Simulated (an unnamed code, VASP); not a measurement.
# TiWCClO (Ti2CO2 MXene under W2CCl2 MXene, AB) in two plane-wave programs

One calculation is typed for both programs; each brings its own data sets. How far apart do they land? Of the first pair: The structure shown is the start of the unnamed-code relaxation below; VASP solves that cell, so the two are compared at the walk's first step.

Method: plane waves, with VASP 6.6.1 beside it; PBE with D4, in the unnamed code.

## (1) Set-up

The cell holds 10 atoms: 2 O, 2 Ti, 2 C, 2 Cl and 2 W. Cell: a = 3.113 Å, b = 3.113 Å, c = 58.006 Å, α = 90.0°, β = 90.0°, γ = 120.0°. Vacuum lies along c.

## (2) the unnamed code: relaxation, PBE with D4

The unnamed code runs on its default PAW (the set named soft_2) files.

The two programs are compared at the cell with which this relaxation starts, whose forces are those of its first step.

File input.yaml:

```yaml
crystal:
  lattice:
    - [3.112824, 0.0, 0.0]
    - [-1.556412, 2.6957846615, 0.0]
    - [0.0, 0.0, 58.0061850495]
  atoms:
    - { symbol: O, position: [0.3333333333, 0.6666666667, 0.3835797852] }
    - { symbol: Ti, position: [0.6666666667, 0.3333333333, 0.402513249], spin: 1.0 }
    - { symbol: C, position: [0.0, 0.0, 0.4236018985] }
    - { symbol: Ti, position: [0.3333333333, 0.6666666667, 0.444690548], spin: 1.0 }
    - { symbol: O, position: [0.6666666667, 0.3333333333, 0.4636240119] }
    - { symbol: Cl, position: [0.6666666667, 0.3333333333, 0.5153426346] }
    - { symbol: W, position: [0.0, 0.0, 0.5446215758] }
    - { symbol: C, position: [0.3333333333, 0.6666666667, 0.5658814247] }
    - { symbol: W, position: [0.6666666667, 0.3333333333, 0.5871412736] }
    - { symbol: Cl, position: [0.0, 0.0, 0.6164202148] }
  periodic: [true, true, false]
magnetization:
  spin_polarized: true
kpoints:
  mp_grid: { grid: [12, 12, 1] }
hamiltonian:
  xc: pbe
  dispersion: d4
scf:
  occupations: { method: fermi_dirac, width: 0.05 }
  convergence: { dr2_threshold: 1.0e-09 }
relax:
  f_tol: 0.004
  max_steps: 90
  cell: {}
output:
  write_potential: true
  write_density: true
  volumetric_format: npy
```

On the command line:

```sh
> dft run input.yaml --threads 4 --pin off --max-ram 12288MiB --backend cpu --events-out ev --progress --plain --runs-dir out
```

Numbers of over 12 decimals in the logs are rounded to 6 here.

Output:

```text
Warning: relax.cell: scf.convergence.dr2_threshold = 1e-9 eV is looser than the 1.80982131428e-10 eV advised for a relaxation that steers and ends on the stress (1e-10 eV for each atom of the cell: 10, times the square of relax.cell.stress_2d_tol = 0.05 N/m over 23.5 Å (the atoms' height at the walk's start and 5 Å past either face), 2.127e-2 GPa, over a crystal's default 0.05). What an SCF threshold leaves in a stress goes as its square root, and in the free energy as the threshold itself, and one threshold admits the most on a small cell: [figures from the program's tests cut] Set scf.convergence.dr2_threshold to 1.80982131428e-10 eV or tighter. [rest of the remark cut]
Engine: dft, x86_64-unknown-linux-gnu
Pseudopotentials: kind: paw
Pseudopotential: O, paw, valence charge 6, recommended cutoff 420 eV (normal), O.paw
Pseudopotential: Ti, paw, valence charge 12, recommended cutoff 420 eV (normal), Ti.paw
Pseudopotential: C, paw, valence charge 4, recommended cutoff 420 eV (normal), C.paw
Pseudopotential: Cl, paw, valence charge 7, recommended cutoff 420 eV (normal), Cl.paw
Pseudopotential: W, paw, valence charge 14, recommended cutoff 420 eV (normal), W.paw
Functional definition: PBE
  parameter kappa = 0.804
  parameter beta = 0.066725
  exchange = pbe_x(kappa = kappa, mu = beta*pi^2/3)
  correlation = pbe_c(beta = beta)
Crystal: 10 atoms, lattice volume = 486.759 Å³
Basis set: ecut = 420 eV, 9457 PW (Γ), exchange–correlation on 48×48×800 points (8 copies of the dense FFT grid, shifted against one another)
Bands: 54, of which v1, the nominal top of the filled ones, is band 43 counted from 1 (42 counted from 0)
Symmetry: 6 space group operations
Space group: P3m1 (ITA 156), of the structure as read, at distance tolerance 7.9e-5 Å
Magnetic group: BNS 156.49 (UNI 1279), of the structure as read, at distance tolerance 7.9e-5 Å
k-points: 19 of 144 (time reversal used)
Non-local potential: O, projectors of the file, l = 0: 2, l = 1: 2, l = 2: 1
Non-local potential: Ti, projectors of the file, l = 0: 3, l = 1: 2, l = 2: 3, l = 3: 1
Non-local potential: C, projectors of the file, l = 0: 2, l = 1: 2, l = 2: 1
Non-local potential: Cl, projectors of the file, l = 0: 2, l = 1: 2, l = 2: 2
Non-local potential: W, projectors of the file, l = 0: 3, l = 1: 2, l = 2: 2, l = 3: 1
PAW form: soft (Blöchl's): semilocal exchange-correlation on the pseudo side does not see the compensation charge
PAW one-centre angular grid: O, 110 points (default); XC on 64 Gauss nodes
PAW one-centre angular grid: Ti, 590 points (default); XC on 64 Gauss nodes
PAW one-centre angular grid: C, 110 points (default); XC on 64 Gauss nodes
PAW one-centre angular grid: Cl, 110 points (default); XC on 64 Gauss nodes
PAW one-centre angular grid: W, 590 points (default); XC on 64 Gauss nodes
Starting moments: Σ|m| = 2 μB on 2 of 10 sites
Initial wavefunctions: pseudopotential atomic-orbital guess
Functional: x = pbe(κ = 0.804, μ = 0.219515), c = pbe(β = 0.066725)
SCF iter   1: F=—  HF=-29585.551217 eV  |F-HF|=—  |Δ(HF+E_count)|=         —  Δρ=4.14e-2 (↑4.14e-2 ↓3.93e-2)  dr2=4.19e2  dr2_m=3.13e-1  M=0.897 μB ∫|m|=0.995 μB  β_m=0.30  ethr=3.10e-3  ⟨swp⟩=12.6  Hψ=13595  notcnv=0
Mixer restart at iter 1: flushing history
preconditioner: auto → LDOS  [metal: Δε(μ)=0.034 eV  Ē_g=9.979 eV  σ=0.050 eV  W_gap=0.17  n_scr=36 (ndim 8)  ℏωp=12.4 eV  f_vac=0.710  D(μ)=2.90/eV (n_scr^D=18)]
spin=Collinear: LDOS preconditioning applied to the charge; magnetization (m = ρ↑ − ρ↓) channel mixes plain (no charge-response kernel on spin).
SCF iter   2: F=—  HF=-29574.207822 eV  |F-HF|=—  |Δ(HF+E_count)|=    1.13e1  Δρ=1.94e-2 (↑1.94e-2 ↓1.81e-2)  dr2=9.79e1  dr2_m=2.04e-1  M=0.705 μB ∫|m|=0.907 μB  β_m=0.43  ethr=3.10e-3  ⟨swp⟩=5.4  Hψ=6333  notcnv=0  defer=68
SCF iter   3: F=—  HF=-29571.307143 eV  |F-HF|=—  |Δ(HF+E_count)|=    2.90e0  Δρ=9.31e-3 (↑9.08e-3 ↓9.31e-3)  dr2=2.72e0  dr2_m=1.68e-1  M=0.011 μB ∫|m|=0.553 μB  β_m=0.65  ethr=3.10e-3  ⟨swp⟩=5.2  Hψ=5447  notcnv=0  defer=63
SCF iter   4: F=—  HF=-29571.761442 eV  |F-HF|=—  |Δ(HF+E_count)|=   4.54e-1  Δρ=8.39e-3 (↑8.39e-3 ↓4.83e-3)  dr2=2.03e0  dr2_m=1.88e-2  M=0.054 μB ∫|m|=0.282 μB  β_m=0.54  ethr=3.10e-3  ⟨swp⟩=3.4  Hψ=3922  notcnv=0  defer=87
[...]
basis re-selected at this cell: Δ(F+E_penalty+E_count) = +2.506e-4 eV, ΔP = -0.004 N/m vs the last step (what re-selecting the basis moved, of the pressure what is left beyond the Pulay correction that the steps carried, after the strain that the cell walked since its last selection, with what the two solves' SCF thresholds leave and, on support functions, any second-order correction that the steps lacked; it is no m [...]
WARN: The output density's exchange-correlation potential varies sharply where the density is thin. Do not read a vacuum level from v_tot or v_xc, or from such a field of the output density. On a cell that repeats whose density bears no net charge and no dipole along the vacuum's axis use v_es (v_loc + v_h of the components); under efield.dipole_correction with no amplitude use v_es + v_field, which holds any externa [...]
SCF converged after 5 iterations
Magnetization: 0.0000 μB (43.0000 up, 43.0000 down)
Absolute magnetization: 0.0000 μB (∫|ρ↑−ρ↓|, with the PAW one-centre terms)
Spin contamination: 0.0000 ħ² per cell (⟨S²⟩ above its minimum at these occupations)
Per-site moments (μB) at R_I (Å): [(-1.2066888927675314e-7, 0.811446), (1.7851725107927508e-7, 0.811446), (-2.961251526166392e-7, 0.896064), (1.719524385833773e-7, 0.814927), (-9.754098123748955e-8, 0.814927), (1.0324811592286456e-8, 1.065336), (1.6510696035688374e-8, 0.884410), (-8.406968637115912e-9, 0.882683), (-1.2522910222784682e-8, 0.882683), (4.178888180501114e-9, 1.070166)]
Free energy (F): -29572.736875 eV
Harris-Foulkes:  -29572.736875 eV  (|F-HF|=6.55e-11)
Internal energy: -29572.707514 eV  (E = F + TS)
E sigma→0 (E₀):  -29572.722194 eV
Entropy (-TS):   -0.029361 eV (-2.936 meV/atom)
Fermi energy:    -4.914892 eV
--- Per-component energies (eV) ---
  E_band       = -2219.191449
  E_kinetic    = 2305.503456
  E_local      = -779637.987262  (includes V_loc(G=0)·N_el)
  E_nonlocal   = 216.815020
  E_hartree    = 388419.964349
  E_xc         = -1191.499369
  E_vxc        = -1279.565142  (∫ρ·V_xc dr)
  E_paw        = -21049.072606  (= ΣΔE_a)
  E_vpaw       = -663.893094  (= ΣTr[D̂ρ^β])
  E_aug_tail   = 0.005290  (compensation charges beyond the density's cutoff)
  E_ewald      = 381366.438691
  E_disp       = -2.875083  (pairwise vdW)
  E_smearing   = -0.029361  (= −TS)
  E_closure    = -0.000000  (closes the sum)
  Σ components = -29572.736875   (vs F -29572.736875, Δ=0.00e0)
--- Forces (eV/Å), atoms counted from 1 ---
  atom   1  O     -0.00000000     0.00000000     0.00027549
  atom   2  Ti    -0.00000000     0.00000000    -0.00098340
  atom   3  C      0.00000000     0.00000000    -0.00049559
  atom   4  Ti     0.00000000    -0.00000000     0.00038512
  atom   5  O      0.00000000    -0.00000000     0.00036320
  atom   6  Cl     0.00000000    -0.00000000    -0.00034779
  atom   7  W     -0.00000000    -0.00000000    -0.00029873
  atom   8  C      0.00000000    -0.00000000     0.00025527
  atom   9  W      0.00000000     0.00000000     0.00012698
  atom  10  Cl    -0.00000000     0.00000000     0.00072209
  max |Σ_I F_I| component: 2.63e-6 eV/Å
--- 2D stress c σ (N/m, compression-positive) ---
       -0.011870       0.000000       0.000000
        0.000000      -0.011870       0.000000
        0.000000       0.000000      -0.000000
  P = ½ c Tr σ = -0.0119 N/m
--- Band table (eV; the first three rows and the last of 38) ---
  k-point 0 ↑: bands = [... 39 lower, -6.6394, -6.2860, -5.2212, -5.2212, -4.6149, -4.6149, -4.5357, -4.5357, ... 7 higher]
  k-point 1 ↑: bands = [... 39 lower, -6.4127, -6.1779, -5.9526, -5.6789, -4.8868, -4.6338, -4.4262, -4.3434, ... 7 higher]
  k-point 2 ↑: bands = [... 39 lower, -6.8043, -6.2423, -6.1616, -5.9383, -5.2253, -4.5600, -4.4939, -4.4485, ... 7 higher]
  k-point 18 ↓: bands = [... 39 lower, -7.9741, -6.4228, -5.3504, -5.2997, -5.0339, -4.0020, -3.6300, -3.6272, ... 7 higher]
  the weakly bound empty levels are not read free of the cell's end (no_gap_told)
--- Relaxed structure (9 steps of the walk, 9 accepted, 2 SCFs on fresh bases) ---
  F+E_penalty+E_count = -29572.73687511 eV   max|allowed force component| = 9.837e-4 eV/Å   (the final SCF, on the basis selected at the relaxed cell)
  cell:  # Å, volume = 460.4694 Å³
    - [3.027596, 0.0, 0]
    - [-1.513798, 2.621975, 0]
    - [0, 0, 58.0061850495]
  atoms:
    - { symbol: O, position: [0.333333, 0.666667, 0.383594] }
    - { symbol: Ti, position: [0.666667, 0.333333, 0.399149] }
    - { symbol: C, position: [-1.776356839519804e-17, -2.220446049258391e-17, 0.421607] }
    - { symbol: Ti, position: [0.333333, 0.666667, 0.443841] }
    - { symbol: O, position: [0.666667, 0.333333, 0.459712] }
    - { symbol: Cl, position: [0.666667, 0.333333, 0.513719] }
    - { symbol: W, position: [-1.7763568395198042e-17, -2.220446049258391e-17, 0.546494] }
    - { symbol: C, position: [0.333333, 0.666667, 0.567898] }
    - { symbol: W, position: [0.666667, 0.333333, 0.589176] }
    - { symbol: Cl, position: [-1.776356839519804e-17, -2.220446049258391e-17, 0.622226] }
```

Elapsed: 3.2 min, on 4 threads of Intel Xeon 6975P-C (Granite Rapids), shared host; peak memory 1.6 GiB.

[end of part 1 of 2]

[Lines on the potential files, build, host, timing and source positions are cut from VASP's logs without a mark.]

[Logs are printed without paths, hosts, clocks, repeated set-up lines and the standing remarks that a program may print on its own settings, such as how far it seeks lower states.]

[Hosts, paths, dates, database ids (printed as entryN), source tags and the programs' standing remarks are cut or masked in the printed files.]

[VASP runs that did not converge can be left out without a line of their own.]
